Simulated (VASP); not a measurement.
## VASP 6.6.1 run: HgTe

INCAR

```
NSW = 0
LREAL = .FALSE.
PREC = Accurate
IBRION = -1
NBANDS = 16
EDIFF = 1E-7
IMIX = 1
ISIF = 2
ENCUT = 520
SIGMA = 0.02
LASPH = .TRUE.
BMIX = 0.0001
AMIX = 1.5
GGA = PE
LCHARG = .FALSE.
NELM = 84
LWAVE = .FALSE.
ISMEAR = -1
```

KPOINTS

```
KPOINTS created by Atomic Simulation Environment
0
Gamma
6 6 6
0 0 0
```

POSCAR

```
Hg Te
 1.0000000000000000
     0.0000000000000000    3.2233747286000001    3.2233747286000001
     3.2233747286000001    0.0000000000000000    3.2233747286000001
     3.2233747286000001    3.2233747286000001    0.0000000000000000
 Hg  Te
   1   1
Cartesian
  0.0000000000000000  0.0000000000000000  0.0000000000000000
  1.6116873642999998  1.6116873642999998  1.6116873642999998
```

The recommended PBE PAW datasets give the neutral cell 18 valence electrons.

Command

```
mpirun -np 1 vasp_std
```

OSZICAR

```
N       E                     dE             d eps       ncg     rms          rms(c)
DAV:   1     0.106720039992E+03    0.10672E+03   -0.79499E+03   512   0.971E+02
DAV:   2     0.214318914868E-02   -0.10672E+03   -0.10027E+03   600   0.231E+02
DAV:   3    -0.373784825306E+01   -0.37400E+01   -0.37270E+01   624   0.440E+01
DAV:   4    -0.377458744493E+01   -0.36739E-01   -0.36736E-01   760   0.395E+00
DAV:   5    -0.377475816561E+01   -0.17072E-03   -0.17072E-03   656   0.231E-01    0.781E+00
DAV:   6    -0.523245790253E+01   -0.14577E+01   -0.86011E+00   552   0.404E+01    0.104E+01
DAV:   7    -0.176933206481E+02   -0.12461E+02   -0.74610E+01   568   0.103E+02    0.222E+01
DAV:   8    -0.169255635473E+03   -0.15156E+03   -0.79576E+02   520   0.370E+02    0.420E+02
DAV:   9    -0.122785811058E+04   -0.10586E+04   -0.11262E+04   712   0.512E+02    0.648E+02
DAV:  10    -0.379385650197E+04   -0.25660E+04   -0.41175E+04  1024   0.683E+02    0.221E+03
...
DAV:  76    -0.791407700663E+04   -0.70252E+03   -0.70811E+04  1024   0.980E+02    0.406E+03
DAV:  77    -0.721067313963E+04    0.70340E+03   -0.53177E+04  1024   0.929E+02    0.400E+03
DAV:  78    -0.792218982519E+04   -0.71152E+03   -0.70711E+04  1024   0.981E+02    0.407E+03
DAV:  79    -0.724500565717E+04    0.67718E+03   -0.53530E+04  1024   0.964E+02    0.419E+03
DAV:  80    -0.794869904153E+04   -0.70369E+03   -0.71125E+04  1024   0.968E+02    0.423E+03
DAV:  81    -0.724940113174E+04    0.69930E+03   -0.53567E+04  1024   0.952E+02    0.417E+03
DAV:  82    -0.792662600276E+04   -0.67722E+03   -0.70577E+04  1024   0.970E+02    0.418E+03
DAV:  83    -0.725573066027E+04    0.67090E+03   -0.53559E+04  1024   0.961E+02    0.422E+03
DAV:  84    -0.791419639040E+04   -0.65847E+03   -0.70455E+04  1024   0.976E+02
   1 F= -.79141964E+04 E0= -.79141961E+04  d E =-.533428E-03
```

Standard output (part)

```
POSCAR found type information on POSCAR HgTe
 POSCAR found :  2 types and       2 ions
 LDA part: xc-table for (Slater+PW92), standard interpolation
 POSCAR, INCAR and KPOINTS ok, starting setup
 WAVECAR not read
 entering main loop
|     The electronic self-consistency was not achieved in the given           |
|     number of steps (NELM). The forces and other quantities evaluated       |
|     might not be reliable so examine the results carefully. If you find     |
|     spurious results, we suggest increasing NELM, if you were close to      |
|     convergence or switching to a different ALGO or adjusting the           |
|     density mixing parameters otherwise.                                    |
```

It didn't converge.

Problem. What is wrong with this input?

Solution. Mixing far too strong. It didn't converge.

Timing: the VASP run behind this (2 atoms in its input) lasted 1.9 min of wall time on one MPI rank of Intel Xeon Platinum 8488C. The host was shared with other jobs, which can slow a run.
